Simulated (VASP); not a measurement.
# GaS monolayer and its bilayer

What are the lattice, gap and band positions of GaS monolayer, and what does a second sheet change?

Method: r2SCAN with rVV10; plane waves and PAW (Ga, S), in the first sound run; inputs show where later runs differ, in VASP 6.6.1.

Report form: the programs' logs are mostly left out.

## Step 1: The starting structure

The cell holds 4 atoms: 2 Ga and 2 S. Cell: a = 3.640 Å, b = 3.640 Å, c = 22.000 Å, α = 90.0°, β = 90.0°, γ = 120.0°. Vacuum lies along c.

Coordinates:

```cif
data_structure
_symmetry_space_group_name_H-M 'P 1'
_symmetry_Int_Tables_number 1
_cell_length_a 3.6400
_cell_length_b 3.6400
_cell_length_c 22.0000
_cell_angle_alpha 90.000
_cell_angle_beta 90.000
_cell_angle_gamma 120.000
_cell_volume 252.44
loop_
_atom_site_label
_atom_site_type_symbol
_atom_site_fract_x
_atom_site_fract_y
_atom_site_fract_z
_atom_site_occupancy
Ga1 Ga 0.33333 0.66667 0.44386 1
Ga2 Ga 0.33333 0.66667 0.55614 1
S3 S 0.66667 0.33333 0.39432 1
S4 S 0.66667 0.33333 0.60568 1
```

## Step 2: Relaxing the monolayer

The sheet's cell relaxes in its plane with the atoms, while the vacuum is kept.

INCAR reads:

```
SYSTEM = GaS
PREC = Normal
ENCUT = 350
EDIFF = 1E-06
NELM = 120
ISMEAR = 0
SIGMA = 0.03
LREAL = .FALSE.
ALGO = Normal
METAGGA = R2SCAN
LUSE_VDW = .TRUE.
IVDW_NL = 2
BPARAM = 11.95
CPARAM = 0.0093
LASPH = .TRUE.
NBANDS = 15
LORBIT = 11
LWAVE = .FALSE.
LCHARG = .FALSE.
KPAR = 4
IBRION = 2
NSW = 50
ISIF = 3
EDIFFG = -0.015
POTIM = 0.4
IDIPOL = 3
LDIPOL = .TRUE.
DIPOL = 0.5 0.5 0.5
LATTICE_CONSTRAINTS = .TRUE. .TRUE. .FALSE.
```

POSCAR reads:

```
GaS
1.0
    3.6400000000      0.0000000000      0.0000000000
   -1.8200000000      3.1523324698      0.0000000000
    0.0000000000      0.0000000000     22.0000000000
Ga S
2 2
Direct
    0.3333333333      0.6666666667      0.4438636364
    0.3333333333      0.6666666667      0.5561363636
    0.6666666667      0.3333333333      0.3943181818
    0.6666666667      0.3333333333      0.6056818182
```

KPOINTS reads:

```
Automatic mesh
0
Gamma
12 12 1
0 0 0
```

PAW data sets: Ga and S (PBE family, release 64).

Run with:

```
mpirun -np 4 vasp_std
```

The job ended after 6 min (4 MPI ranks of Intel Xeon 6975P-C (Granite Rapids), shared host; peak memory 1.4 GiB).

The gap is read on the k-mesh alone, so it is an upper bound where the band edges lie off the mesh. The PAW data sets were made with PBE, which is usual practice but a small mismatch for other functionals. The data set Ga keeps the semicore shell frozen, which is cheaper and a little less accurate. The run keeps the 12 symmetry operations of its start, so it cannot find a distortion of lower symmetry.

The steps of the relaxation:

| step | energy less that of the first step (eV) | largest force (eV/Å) | pressure (GPa) | volume (Å³) |
| --- | --- | --- | --- | --- |
| 1 | 0.0000 | 0.3261 | -1.05 | 252.44 |
| 2 | -0.0286 | 0.3727 | 0.06 | 243.67 |
| 3 | -0.0302 | 0.2812 | -0.16 | 245.29 |
| 4 | -0.0343 | 0.0984 | -0.09 | 244.26 |
| 5 | -0.0347 | 0.0552 | -0.06 | 243.81 |
| 6 | -0.0347 | 0.0594 | -0.06 | 243.75 |
| 7 | -0.0350 | 0.0469 | -0.04 | 243.85 |
| 8 | -0.0355 | 0.0106 | 0.01 | 244.13 |
| 9 | -0.0356 | 0.0114 | 0.03 | 244.24 |
| 10 | -0.0355 | 0.0365 | -0.06 | 245.06 |
| 11 | -0.0356 | 0.0049 | -0.01 | 244.54 |

| cell as run | before | after | change |
| --- | --- | --- | --- |
| a (Å) | 3.640 | 3.583 | -1.6 % |
| b (Å) | 3.640 | 3.583 | -1.6 % |

The atoms that moved most (Å, along periodic axes as changes of fractional coordinates times the final cell, across vacuum about the mean position):

| atom | dx | dy | dz | length |
| --- | --- | --- | --- | --- |
| S4 | 0.000 | 0.000 | -0.023 | 0.023 |
| S3 | 0.000 | 0.000 | 0.023 | 0.023 |
| Ga1 | 0.000 | 0.000 | 0.017 | 0.017 |
| Ga2 | 0.000 | 0.000 | -0.017 | 0.017 |

Final coordinates:

```xyz
4
Lattice="3.5826 0.0000 0.0000 -1.7913 3.1026 0.0000 0.0000 0.0000 22.0000" Properties=species:S:1:pos:R:3
Ga    0.0000    2.0684    9.7820
Ga    0.0000    2.0684   12.2180
S     1.7913    1.0342    8.6985
S     1.7913    1.0342   13.3015
```

Numbers from this step:

```
electronic cycles              : 88
electrons                      : 18
free energy (TOTEN)            : -41.42 eV
Fermi energy                   : -3.472 eV
metallic                       : no
dipole moment                  : 0, 0, 0 e·Å
gap on the k-mesh              : 2.828 eV
least direct gap on the k-mesh : 3.299 eV
```

The run ended after 11 ionic steps, 0.036 eV below its first step, once forces and stress met EDIFFG = -0.015.

## Step 3: A second relaxation

The plane waves were chosen for the start cell, so the relaxation is repeated from its end.

INCAR, as its differences from that of step 2:

```diff
@@ -21,3 +21,3 @@
 IBRION = 2
-NSW = 50
+NSW = 30
 ISIF = 3
```

POSCAR reads:

```
GaS
1.0
    3.5826026901      0.0000000000      0.0000000000
   -1.7913013451      3.1026249413      0.0000000000
    0.0000000000      0.0000000000     22.0000000000
Ga S
2 2
Direct
    0.3333333333      0.6666666667      0.4446350954
    0.3333333333      0.6666666667      0.5553649046
    0.6666666667      0.3333333333      0.3953855115
    0.6666666667      0.3333333333      0.6046144885
```

KPOINTS is that of step 2.

Run with:

```
mpirun -np 4 vasp_std
```

Elapsed: 52 s, on 4 MPI ranks; peak memory 1.2 GiB.

Little changed from the start: no atom moved by 0.005 Å and no cell edge by 0.1 %.

Numbers from this step:

```
electronic cycles              : 22
Fermi energy                   : -3.470 eV
gap on the k-mesh              : 2.829 eV
least direct gap on the k-mesh : 3.300 eV
```

The start already met the threshold, so nothing moved.

## Step 4: Vacuum level and density of states

A static run writes the electrostatic potential without exchange and correlation (LVHAR), which is flat in the vacuum and gives the level to count from. The dipole correction cancels the field that unlike faces would set up across the vacuum.

INCAR reads:

```
SYSTEM = GaS
PREC = Normal
ENCUT = 350
EDIFF = 1E-06
NELM = 120
ISMEAR = 0
SIGMA = 0.03
LREAL = .FALSE.
ALGO = Normal
METAGGA = R2SCAN
LUSE_VDW = .TRUE.
IVDW_NL = 2
BPARAM = 11.95
CPARAM = 0.0093
LASPH = .TRUE.
NBANDS = 15
LORBIT = 11
LWAVE = .FALSE.
LCHARG = .TRUE.
IDIPOL = 3
LDIPOL = .TRUE.
DIPOL = 0.5 0.5 0.5
LVHAR = .TRUE.
LVACPOTAV = .TRUE.
NEDOS = 1500
LELF = .TRUE.
```

POSCAR is that of step 3.

KPOINTS is that of step 3.

KPOINTS_OPT reads:

```
Line mode
14
Line-mode
Reciprocal
  0.00000000   0.00000000   0.00000000 GAMMA
  0.50000000   0.00000000   0.00000000 M

  0.50000000   0.00000000   0.00000000 M
  0.33333333   0.33333333   0.00000000 K

  0.33333333   0.33333333   0.00000000 K
  0.00000000   0.00000000   0.00000000 GAMMA
```

Run with:

```
mpirun -np 4 vasp_std
```

Wall time 36 s (4 MPI ranks); peak memory 0.71 GiB.

This step gave:

```yaml
fermi_energy: -3.467 eV
least_gap_on_mesh_and_path: 2.829 eV
least_direct_gap_on_mesh_and_path: 3.300 eV
vacuum_levels: 2.924, 2.924 eV
ionisation_potentials_of_the_upper_and_lower_face: 6.525, 6.525 eV
electron_affinities_of_the_upper_and_lower_face: 3.697, 3.697 eV
```

Electronic bands along the path, in eV, zero at the valence-band top; v1 is the highest filled band, c1 the lowest empty one:

| point | v4 | v3 | v2 | v1 | c1 | c2 | c3 | c4 |
| --- | --- | --- | --- | --- | --- | --- | --- | --- |
| Γ | -0.92 | -0.82 | -0.82 | -0.10 | 3.20 | 4.24 | 5.77 | 5.77 |
| 0.54 of the way | -2.40 | -1.76 | -1.58 | -0.17 | 3.43 | 4.01 | 6.03 | 6.04 |
| M | -2.27 | -2.05 | -1.92 | -1.26 | 2.83 | 3.24 | 5.07 | 5.28 |
| 0.46 of the way | -3.00 | -2.62 | -1.78 | -1.26 | 3.25 | 3.94 | 5.55 | 5.85 |
| K | -3.95 | -2.32 | -1.66 | -1.43 | 2.98 | 4.42 | 5.44 | 6.28 |
| 0.54 of the way | -2.36 | -2.19 | -1.93 | -0.12 | 4.16 | 4.56 | 5.49 | 6.53 |
| Γ | -0.92 | -0.82 | -0.82 | -0.10 | 3.20 | 4.24 | 5.77 | 5.77 |

Of the projections kept (Ga, S), the largest for each band there; the rest of the weight can lie on other orbitals:

| point | v4 | v3 | v2 | v1 | c1 | c2 | c3 | c4 |
| --- | --- | --- | --- | --- | --- | --- | --- | --- |
| Γ | S 0.76 | S 0.78 | S 0.78 | S 0.62 | Ga 0.54 | Ga 0.74 | Ga 0.93 | Ga 0.93 |
| M | S 0.65 | S 0.69 | S 0.78 | Ga 0.62 | Ga 0.62 | Ga 0.71 | Ga 0.85 | Ga 0.80 |
| K | S 0.62 | S 0.74 | S 0.82 | Ga 0.77 | Ga 0.65 | Ga 0.69 | Ga 0.57 | Ga 0.74 |
| Γ | S 0.76 | S 0.78 | S 0.78 | S 0.62 | Ga 0.54 | Ga 0.74 | Ga 0.93 | Ga 0.93 |

Zero at the Fermi level. The planar average of the electrostatic potential by height:

| height (Å) | planar average of the electrostatic potential (eV) |
| --- | --- |
| 0 | 6.39 |
| 1 | 6.39 |
| 2 | 6.39 |
| 3 | 6.39 |
| 4 | 6.39 |
| 5 | 6.39 |
| 6 | 6.38 |
| 7 | 6.19 |
| 8 | 1.39 |
| 9 | -10.8 |
| 10 | -1.10 |
| 11 | 2.97 |
| 12 | -1.10 |
| 13 | -10.8 |
| 14 | 1.39 |
| 15 | 6.19 |
| 16 | 6.38 |
| 17 | 6.39 |
| 18 | 6.39 |
| 19 | 6.39 |
| 20 | 6.39 |
| 21 | 6.39 |

Density of states in the PAW spheres, an atom over height of the layer and energy from the Fermi level.

Values in states/eV, 22 rows by 4 columns, each cell a mean:
```
0.00 0.00 0.00 0.00
0.17 0.13 0.13 0.17
0.20 0.19 0.19 0.20
0.18 0.20 0.20 0.18
0.45 0.43 0.43 0.45
0.43 0.26 0.26 0.43
0.96 0.33 0.33 0.96
1.02 0.44 0.44 1.02
0.55 0.29 0.29 0.55
0.38 0.26 0.26 0.38
0.58 0.47 0.47 0.58
0.33 0.27 0.27 0.33
0.11 0.10 0.10 0.11
0.07 0.07 0.07 0.07
0.07 0.08 0.08 0.07
0.10 0.12 0.12 0.10
0.25 0.41 0.41 0.25
0.29 0.63 0.63 0.29
0.14 0.36 0.36 0.14
0.16 0.50 0.50 0.16
0.00 0.00 0.00 0.00
0.00 0.00 0.00 0.00
```
Columns: height of the layer (Å) from 8.7 to 13.3 (not evenly spaced); rows upwards: energy from the Fermi level (eV) from -7.9 to 0.5.

Valence density in the ca plane at fractional y = 0.333, with atoms of S within 0.2 Å of it. It is the smooth field of the valence electrons, not physical close to the nuclei.

Ten even steps from '0' (0.0 e/Å³) to '9' (1.1 e/Å³), each cell a mean:
```
00000000000000000014664210000123565210000000
00000000000000000148998410000126999620000000
00000000000000000269239520000138707931000000
00000000000000000169669510000137959830000000
00000000000000000136896310000125897410000000
00000000000000000012343210000112332100000000
00000000000000000000111111101111110000000000
00000000000000000000011111111111110000000000
00000000000000000001222111000112221000000000
```
Columns run along c (16.0 Å, from fractional 0.06 to 0.78 of the cell), rows up along a (3.6 Å). Atoms in or near the plane, at fractional coordinates: S at (0.40, 0.67), S at (0.60, 0.67).

ELF in the ca plane at fractional y = 0.333, with atoms of S within 0.2 Å of it. It is the smooth field of the valence electrons, not physical close to the nuclei.

Ten even steps from '0' (0.00) to '9' (0.93), each cell a mean:
```
00000000000001145788888742111258888886430000
00000000000000157999878852000268878998643000
00000000000000158999547752000368646999755000
00000000000000158999758852000368757999751000
00000000000000246899888752111268889987540000
00000000000000112467787643333357777654230000
00000000000000000012334445666544432210000000
00000000000000000000123445776543321000000000
00000000000000001234566544554445665432120100
```
Columns run along c (16.0 Å, from fractional 0.06 to 0.78 of the cell), rows up along a (3.6 Å). Atoms in or near the plane, at fractional coordinates: S at (0.40, 0.67), S at (0.60, 0.67).

The map of layer states is cut here 0.5 eV above the Fermi level, so it leaves out the states above that.

The vacuum level lies 6.53 eV above the highest filled level at the upper face; both faces agree, as the slab has next to no dipole.

The program found no field-free point at its default tolerance, but its printed level agrees with the flat part of the planar average.

## Step 5: The slab in a field, field -0.1

A field across the slab, with the atoms held, gives the electronic response: the dipole changes linearly with the field, and the energy has a linear term from the slab's own dipole and a quadratic one from its polarisability.

INCAR, as its differences from that of step 4:

```diff
@@ -18,3 +18,4 @@
 LWAVE = .FALSE.
-LCHARG = .TRUE.
+LCHARG = .FALSE.
+KPAR = 4
 IDIPOL = 3
@@ -22,5 +23,2 @@
 DIPOL = 0.5 0.5 0.5
-LVHAR = .TRUE.
-LVACPOTAV = .TRUE.
-NEDOS = 1500
-LELF = .TRUE.
+EFIELD = -0.1
```

POSCAR is that of step 4.

KPOINTS is that of step 4.

Run with:

```
mpirun -np 4 vasp_std
```

It took 57 s on 4 MPI ranks; peak memory 1.2 GiB.

Numbers from this step:

```
electronic cycles              : 24
Fermi energy                   : -3.396 eV
dipole moment                  : 0, 0, -0.03815 e·Å
gap on the k-mesh              : 2.828 eV
least direct gap on the k-mesh : 3.299 eV
```

VASP counts the dipole in electrons times Å, so a positive number points the physical dipole along −c. A positive EFIELD is likewise a physical field along −c.

Energy at zero smearing: -41.42191 eV.

## Step 6: The slab in a field, field 0.1

INCAR, as its differences from that of step 5:

```diff
@@ -23,2 +23,2 @@
 DIPOL = 0.5 0.5 0.5
-EFIELD = -0.1
+EFIELD = 0.1
```

POSCAR is that of step 5.

KPOINTS is that of step 5.

Run with:

```
mpirun -np 4 vasp_std
```

Elapsed: 58 s, on 4 MPI ranks; peak memory 1.2 GiB; 3.2 min of CPU time.

This step gave:

```yaml
dipole_moment: 0, 0, 0.03815 e·Å
```

Energy at zero smearing: -41.42191 eV.

## Step 7: With spin-orbit coupling

This step: r2SCAN with rVV10, spin-orbit coupling; plane waves and PAW (Ga, S) (VASP 6.6.1).

For heavy elements spin-orbit coupling shifts the highest filled levels.

INCAR, as its differences from that of step 6:

```diff
@@ -15,4 +15,7 @@
 LASPH = .TRUE.
-NBANDS = 15
-LORBIT = 11
+LNONCOLLINEAR = .TRUE.
+MAGMOM = 0 0 0 0 0 0 0 0 0 0 0 0
+NBANDS = 30
+GGA_COMPAT = .FALSE.
+LSORBIT = .TRUE.
 LWAVE = .FALSE.
@@ -23,2 +26 @@
 DIPOL = 0.5 0.5 0.5
-EFIELD = 0.1
```

POSCAR is that of step 6.

KPOINTS is that of step 6.

KPOINTS_OPT is that of step 4.

Run with:

```
mpirun -np 4 vasp_ncl
```

Wall time 4.3 min (4 MPI ranks); peak memory 2.4 GiB.

This step gave:

```
electronic cycles                 : 25
free energy (TOTEN)               : -41.43 eV
Fermi energy                      : -3.462 eV
least gap on mesh and path        : 2.827 eV
least direct gap on mesh and path : 3.297 eV
dipole moment                     : 0, 0, 0 e·Å
```

On-site spin-orbit energy by atom:

| atom | on-site spin-orbit energy (eV) |
| --- | --- |
| Ga1 | -0.0045 |
| Ga2 | -0.0045 |
| S3 | -0.0018 |
| S4 | -0.0018 |

Electronic bands along the path, in eV, zero at the valence-band top; v1 is the highest filled band, c1 the lowest empty one:

| point | v4 | v3 | v2 | v1 | c1 | c2 | c3 | c4 |
| --- | --- | --- | --- | --- | --- | --- | --- | --- |
| Γ | -0.79 | -0.79 | -0.10 | -0.10 | 3.20 | 3.20 | 4.23 | 4.23 |
| 0.54 of the way | -1.58 | -1.58 | -0.18 | -0.18 | 3.43 | 3.43 | 4.01 | 4.01 |
| M | -1.92 | -1.92 | -1.27 | -1.27 | 2.83 | 2.83 | 3.24 | 3.24 |
| 0.46 of the way | -1.79 | -1.78 | -1.26 | -1.25 | 3.25 | 3.26 | 3.93 | 3.95 |
| K | -1.67 | -1.65 | -1.44 | -1.42 | 2.97 | 2.99 | 4.41 | 4.43 |
| 0.54 of the way | -1.94 | -1.93 | -0.12 | -0.12 | 4.15 | 4.16 | 4.54 | 4.57 |
| Γ | -0.79 | -0.79 | -0.10 | -0.10 | 3.20 | 3.20 | 4.23 | 4.23 |

The path shows an indirect gap of 2.83 eV (valence top between K and Γ, conduction bottom at M). The least direct gap is 3.30 eV.

## Step 8: A rigid stacking

This step: r2SCAN with rVV10; plane waves and PAW (Ga, S) (VASP 6.6.1).

System of this step: bilayer of GaS monolayer. The cell holds 8 atoms: 4 Ga and 4 S. Its edges and angles: a = 3.583 Å, b = 3.583 Å, c = 29.306 Å, α = 90.0°, β = 90.0°, γ = 120.0°. upper sheet same orientation, shifted by (0.00, 0.00). Vacuum lies along c.

Two rigid sheets are set at a typed distance in several high-symmetry stackings, to find where to start. The upper sheet is shifted or turned in the plane and never flipped over.

INCAR, as its differences from that of step 7:

```diff
@@ -3,3 +3,3 @@
 ENCUT = 350
-EDIFF = 1E-06
+EDIFF = 1E-05
 NELM = 120
@@ -15,7 +15,4 @@
 LASPH = .TRUE.
-LNONCOLLINEAR = .TRUE.
-MAGMOM = 0 0 0 0 0 0 0 0 0 0 0 0
-NBANDS = 30
-GGA_COMPAT = .FALSE.
-LSORBIT = .TRUE.
+NBANDS = 26
+LORBIT = 11
 LWAVE = .FALSE.
```

POSCAR reads:

```
GaS
1.0
    3.5826026901      0.0000000000      0.0000000000
   -1.7913013451      3.1026249413      0.0000000000
    0.0000000000      0.0000000000     29.3060749880
Ga S
4 4
Direct
    0.3333333300      0.6666666700      0.3270138000
    0.3333333300      0.6666666700      0.4101384000
    0.3333333300      0.6666666700      0.5898616000
    0.3333333300      0.6666666700      0.6729862000
    0.6666666700      0.3333333300      0.2900422500
    0.6666666700      0.3333333300      0.4471099400
    0.6666666700      0.3333333300      0.5528900600
    0.6666666700      0.3333333300      0.7099577500
```

KPOINTS is that of step 7.

Run with:

```
mpirun -np 4 vasp_std
```

Run time: 68 s. Hardware: 4 MPI ranks; peak memory 1.5 GiB.

Numbers from this step:

```
electronic cycles              : 19
electrons                      : 36
free energy (TOTEN)            : -82.7925 eV
Fermi energy                   : -1.471 eV
gap on the k-mesh              : 2.142 eV
least direct gap on the k-mesh : 2.562 eV
```

Force by atom:

| atom | x (eV/Å) | y (eV/Å) | z (eV/Å) | size |
| --- | --- | --- | --- | --- |
| Ga1 | 0.000 | 0.000 | -0.012 | 0.012 |
| Ga2 | 0.000 | 0.000 | -0.116 | 0.116 |
| Ga3 | 0.000 | 0.000 | 0.116 | 0.116 |
| Ga4 | 0.000 | 0.000 | 0.012 | 0.012 |
| S5 | 0.000 | 0.000 | 0.007 | 0.007 |
| S6 | 0.000 | 0.000 | -0.513 | 0.513 |
| S7 | 0.000 | 0.000 | 0.513 | 0.513 |
| S8 | 0.000 | 0.000 | -0.007 | 0.007 |

Energy at zero smearing: -82.79248 eV.

## Step 9: A rigid stacking

INCAR is that of step 8.

POSCAR reads:

```
GaS
1.0
    3.5826026901      0.0000000000      0.0000000000
   -1.7913013451      3.1026249413      0.0000000000
    0.0000000000      0.0000000000     29.3060749880
Ga S
4 4
Direct
    0.3333333300      0.6666666700      0.3270138000
    0.3333333300      0.6666666700      0.4101384000
    0.6666666700      0.3333333300      0.5898616000
    0.6666666700      0.3333333300      0.6729862000
    0.6666666700      0.3333333300      0.2900422500
    0.6666666700      0.3333333300      0.4471099400
    0.0000000000      1.0000000000      0.5528900600
    0.0000000000      1.0000000000      0.7099577500
```

KPOINTS is that of step 8.

Run with:

```
mpirun -np 4 vasp_std
```

Wall time 69 s (4 MPI ranks); peak memory 1.5 GiB.

Energy at zero smearing: -83.00609 eV.

## Step 10: A rigid stacking

INCAR is that of step 9.

POSCAR, as its differences from that of step 9:

```diff
@@ -14,3 +14,3 @@
     0.6666666700      0.3333333300      0.4471099400
-    0.0000000000      1.0000000000      0.5528900600
-    0.0000000000      1.0000000000      0.7099577500
+    0.3333333300      0.6666666700      0.5528900600
+    0.3333333300      0.6666666700      0.7099577500
```

KPOINTS is that of step 9.

Run with:

```
mpirun -np 4 vasp_std
```

Wall time 70 s (4 MPI ranks); peak memory 1.5 GiB.

Energy at zero smearing: -83.00611 eV.

## Step 11: A rigid stacking

INCAR is that of step 10.

POSCAR reads:

```
GaS
1.0
    3.5826026901      0.0000000000      0.0000000000
   -1.7913013451      3.1026249413      0.0000000000
    0.0000000000      0.0000000000     29.3060749880
Ga S
4 4
Direct
    0.3333333300      0.6666666700      0.3270138000
    0.3333333300      0.6666666700      0.4101384000
    0.0000000000      1.0000000000      0.5898616000
    0.0000000000      1.0000000000      0.6729862000
    0.6666666700      0.3333333300      0.2900422500
    0.6666666700      0.3333333300      0.4471099400
    0.6666666700      0.3333333300      0.5528900600
    0.6666666700      0.3333333300      0.7099577500
```

KPOINTS is that of step 10.

Run with:

```
mpirun -np 4 vasp_std
```

The job ended after 66 s (4 MPI ranks; peak memory 1.5 GiB; 3.7 min of CPU time).

Energy at zero smearing: -82.79567 eV.

## Step 12: A rigid stacking

INCAR is that of step 11.

POSCAR reads:

```
GaS
1.0
    3.5826026901      0.0000000000      0.0000000000
   -1.7913013451      3.1026249413      0.0000000000
    0.0000000000      0.0000000000     29.3060749880
Ga S
4 4
Direct
    0.3333333300      0.6666666700      0.3270138000
    0.3333333300      0.6666666700      0.4101384000
    0.3333333300      0.6666666700      0.5898616000
    0.3333333300      0.6666666700      0.6729862000
    0.6666666700      0.3333333300      0.2900422500
    0.6666666700      0.3333333300      0.4471099400
    1.0000000000      0.0000000000      0.5528900600
    1.0000000000      0.0000000000      0.7099577500
```

KPOINTS is that of step 11.

Run with:

```
mpirun -np 4 vasp_std
```

Wall time 66 s (4 MPI ranks); peak memory 1.5 GiB.

Energy at zero smearing: -83.00354 eV.

[end of part 1 of 2]

[Lines on the potential files, build, host, timing and source positions are cut from VASP's logs without a mark.]

[Logs are printed without paths, hosts, clocks, repeated set-up lines and the standing remarks that a program may print on its own settings, such as how far it seeks lower states.]

[Hosts, paths, dates, database ids (printed as entryN), source tags and the programs' standing remarks are cut or masked in the printed files.]

[Runs that stopped without an error message from VASP are left out.]

[In band tables of VASP the shares of atoms and orbitals are scaled to a sum of 1 inside the atoms' spheres.]
